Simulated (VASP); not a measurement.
**LiCrO₂ (space group R-3m): computed properties**

Calculation: LDA (Ceperley-Alder, Perdew-Zunger), VASP's LDA PAW potentials (set 64) (plane waves; VASP 6.6.1).

```yaml
space_group: R-3m (166)
cell: a = b = 2.8811 Å, c = 13.9297 Å, α = β = 90.00°, γ = 120.00°
volume_per_atom: 8.34 Å³/atom
band gap (over mesh and band path): 0.33 eV
smallest direct gap (over mesh and band path): 0.44 eV
cell_moment: 3.00 μB
density: 4.52 g/cm³
```

```yaml
crystal:
  lattice:
    - [1.44056, 0.83171, 4.64323]
    - [-1.44056, 0.83171, 4.64323]
    - [0.00000, -1.66342, 4.64323]
  atoms:
    - { symbol: Li, position: [0.00000, 0.00000, 0.00000] }
    - { symbol: Cr, position: [0.50000, 0.50000, 0.50000] }
    - { symbol: O, position: [0.24225, 0.24225, 0.24225] }
    - { symbol: O, position: [0.75775, 0.75775, 0.75775] }
```

The run has a spin-polarised start. With one Cr per cell, the order is ferromagnetic. Other spin orders were not tried in this run.

The structure comes from a computed database's LiCrO2 entry (R-3m); how it stands against other phases isn't given here. It was relaxed first. Symmetry was kept, so distortions that lower it aren't found.
